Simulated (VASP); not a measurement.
## MnB (relaxed from the CsCl type structure, space group Pm-3m): computed properties

Level of theory: r2SCAN meta-GGA, VASP's PBE PAW potentials (set 64) (plane waves; VASP 6.6.1).

```
Item                                                                                                       Value
----------------------------------  ----------------------------------------------------------------------------
space group                                                                                          Pm-3m (221)
cell                                a = 2.5021 Å, b = 2.5021 Å, c = 2.5021 Å, α = 90.00°, β = 90.00°, γ = 90.00°
volume per atom                                                                                     7.83 Å³/atom
band gap (over mesh and band path)                                      none (metal, semimetal or under 0.01 eV)
density                                                                                               6.97 g/cm³
```

Space group Pm-3m (No. 221); a = b = c = 2.502 Å, α = β = γ = 90.00°

| atom | site | symmetry | x | y | z |
|---|---|---|---|---|---|
| Mn | 1a | m-3m | 0.0000 | 0.0000 | 0.0000 |
| B | 1b | m-3m | 0.5000 | 0.5000 | 0.5000 |

The structure was generated: MnB was put into the CsCl type type (Pm-3m), which need not be its known phase. It was relaxed first, which changed the volume by -36 %. Symmetry was kept, so distortions that lower it aren't found. No magnetic moments were set, and magnetic orders weren't compared. MnB is ferromagnetic in its known phase, so a magnetic state may lie lower here too, with a larger cell.
